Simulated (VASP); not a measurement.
All values below come from PBE GGA, VASP's PBE PAW potentials (set 64) (plane waves; VASP 6.6.1).

The input files of a VASP run:

KPOINTS:
```
Automatic mesh
0
Gamma
13 13 13
0 0 0
```

**INCAR**
```
ALGO=Normal
EDIFF=1E-6
ENCUT=600
GGA=PE
ISIF=2
ISMEAR=1
LASPH=T
LCHARG=F
LMAXMIX=6
LREAL=F
LWAVE=F
NELM=100
PREC=Accurate
SIGMA=0.1
SYSTEM=TaC
```

POSCAR:
```
TaC
2.230
  0.0000000000   1.0000000000   1.0000000000
  1.0000000000   0.0000000000   1.0000000000
  1.0000000000   1.0000000000   0.0000000000
Ta C
1 1
Cartesian
  0.0000000000   0.0000000000   0.0000000000
  1.0000000000   1.0000000000   1.0000000000
```

POTCAR, in this order: Ta_pv C (PBE.64 set). Program: vasp_std.

Output of the run:

**OUTCAR**
```
 ion  position               nearest neighbor table
   1  0.000  0.000  0.000-   2 2.23   2 2.23   2 2.23   2 2.23   2 2.23   2 2.23
   2  0.500  0.500  0.500-   1 2.23   1 2.23   1 2.23   1 2.23   1 2.23   1 2.23
  LATTYP: Found a face centered cubic cell.
 ALAT       =     4.4600000000
 Subroutine PRICEL returns:
 Original cell was already a primitive cell.
 Subroutine GETGRP returns: Found 48 space group operations
The static configuration has the point symmetry O_h .
The dynamic configuration has the point symmetry O_h .
 Subroutine INISYM returns: Found 48 space group operations
 Subroutine IBZKPT returns following result:
 Found     84 irreducible k-points:

 Following reciprocal coordinates:
            Coordinates               Weight
  0.000000  0.000000  0.000000      1.000000
  0.076923  0.000000  0.000000      8.000000
  0.153846  0.000000  0.000000      8.000000
  0.230769  0.000000  0.000000      8.000000
  0.307692  0.000000  0.000000      8.000000
  0.384615  0.000000  0.000000      8.000000
  0.461538  0.000000  0.000000      8.000000
  0.076923  0.076923  0.000000      6.000000
  0.153846  0.076923  0.000000     24.000000
  0.230769  0.076923  0.000000     24.000000
  0.307692  0.076923  0.000000     24.000000
  0.384615  0.076923  0.000000     24.000000
  0.461538  0.076923  0.000000     24.000000
 -0.461538  0.076923  0.000000     24.000000
 -0.384615  0.076923  0.000000     24.000000
 -0.307692  0.076923  0.000000     24.000000
 -0.230769  0.076923  0.000000     24.000000
 -0.153846  0.076923  0.000000     24.000000
 -0.076923  0.076923  0.000000     12.000000
  0.153846  0.153846  0.000000      6.000000
  0.230769  0.153846  0.000000     24.000000
  0.307692  0.153846  0.000000     24.000000
  0.384615  0.153846  0.000000     24.000000
  0.461538  0.153846  0.000000     24.000000
 -0.461538  0.153846  0.000000     24.000000
 -0.384615  0.153846  0.000000     24.000000
 -0.307692  0.153846  0.000000     24.000000
 -0.230769  0.153846  0.000000     24.000000
 -0.153846  0.153846  0.000000     12.000000
  0.230769  0.230769  0.000000      6.000000
  0.307692  0.230769  0.000000     24.000000
  0.384615  0.230769  0.000000     24.000000
  0.461538  0.230769  0.000000     24.000000
 -0.461538  0.230769  0.000000     24.000000
 -0.384615  0.230769  0.000000     24.000000
 -0.307692  0.230769  0.000000     24.000000
 -0.230769  0.230769  0.000000     12.000000
  0.307692  0.307692  0.000000      6.000000
  0.384615  0.307692  0.000000     24.000000
  0.461538  0.307692  0.000000     24.000000
   k-points           NKPTS =     84   k-points in BZ     NKDIM =     84   number of bands    NBANDS=     11
   number of dos      NEDOS =    301   number of ions     NIONS =      2
   total plane-waves  NPLWV =  21952
   dimension x,y,z NGX =    28 NGY =   28 NGZ =   28
   dimension x,y,z NGXF=    56 NGYF=   56 NGZF=   56
   ions per type =               1   1
   PREC   = accura    normal or accurate (medium, high low for compatibility)
   ISTART =      0    job   : 0-new  1-cont  2-samecut
   ICHARG =      2    charge: 1-file 2-atom 10-const
   ISPIN  =      1    spin polarized calculation?
   LNONCOLLINEAR =      F non collinear calculations
   LSORBIT =      F    spin-orbit coupling
   INIWAV =      1    electr: 0-lowe 1-rand  2-diag
   ENCUT  =  600.0 eV  44.10 Ry    6.64 a.u.   6.30  6.30  6.30*2*pi/ulx,y,z
   NELM   =    100;   NELMIN=  2; NELMDL= -5     # of ELM steps
   EDIFF  = 0.1E-05   stopping-criterion for ELM
   LREAL  =      F    real-space projection
   NLSPLINE    = F    spline interpolate recip. space projectors
   LMAXMIX     =    6 max onsite mixed and CHGCAR
...
```

OSZICAR:
```
       N       E                     dE             d eps       ncg     rms          rms(c)
DAV:   1     0.855765061868E+02    0.85577E+02   -0.90861E+03  1848   0.149E+03
DAV:   2    -0.220948118600E+02   -0.10767E+03   -0.10366E+03  2119   0.340E+02
DAV:   3    -0.256315181980E+02   -0.35367E+01   -0.34440E+01  2398   0.539E+01
DAV:   4    -0.256790094370E+02   -0.47491E-01   -0.47215E-01  2216   0.563E+00
DAV:   5    -0.256797869305E+02   -0.77749E-03   -0.77632E-03  2326   0.582E-01    0.250E+01
DAV:   6    -0.222854093576E+02    0.33944E+01   -0.16202E+01  2007   0.321E+01    0.961E+00
DAV:   7    -0.222309897087E+02    0.54420E-01   -0.32944E-01  2040   0.526E+00    0.584E+00
DAV:   8    -0.222068021644E+02    0.24188E-01   -0.69783E-02  2003   0.253E+00    0.404E-01
DAV:   9    -0.222054423387E+02    0.13598E-02   -0.12087E-02  2093   0.719E-01    0.195E-01
DAV:  10    -0.222051772323E+02    0.26511E-03   -0.17776E-03  2063   0.394E-01    0.292E-02
DAV:  11    -0.222051688352E+02    0.83970E-05   -0.51807E-05  2189   0.827E-02    0.184E-02
DAV:  12    -0.222051660550E+02    0.27803E-05   -0.91620E-06  2117   0.312E-02    0.853E-03
DAV:  13    -0.222051657265E+02    0.32841E-06   -0.33586E-07   990   0.743E-03
   1 F= -.22205166E+02 E0= -.22205008E+02  d E =-.474028E-03
```

### OUTCAR
```
------------------------ aborting loop because EDIFF is reached ----------------------------------------
  FORCE on cell =-STRESS in cart. coord.  units (eV):
  Direction    XX          YY          ZZ          XY          YZ          ZX
  --------------------------------------------------------------------------------------
  Total        0.5589071      0.5589071      0.5589071      0.0000000      0.0000000      0.0000000
  in kB       40.3743565     40.3743565     40.3743565      0.0000000      0.0000000      0.0000000
  external PRESSURE =      40.3743565 kB  Pullay stress =       0.0000000 kB
  volume of cell :       22.18
      direct lattice vectors                 reciprocal lattice vectors
     0.000000000  2.230000000  2.230000000    -0.224215247  0.224215247  0.224215247
     2.230000000  0.000000000  2.230000000     0.224215247 -0.224215247  0.224215247
     2.230000000  2.230000000  0.000000000     0.224215247  0.224215247 -0.224215247
  FREE ENERGIE OF THE ION-ELECTRON SYSTEM (eV)
  ---------------------------------------------------
  free  energy   TOTEN  =       -22.2051657265 eV

  energy  without entropy=      -22.2046916985  energy(sigma->0) =      -22.20500772
```
(Selected blocks of OUTCAR.)

The compound is TaC in the rock salt structure. The cell was not relaxed at this level. The run is one of a series of settings (ENCUT = 600 against the base run), some of them coarse on purpose. The electron count is odd and the run is not spin-polarised, which forces a metal.
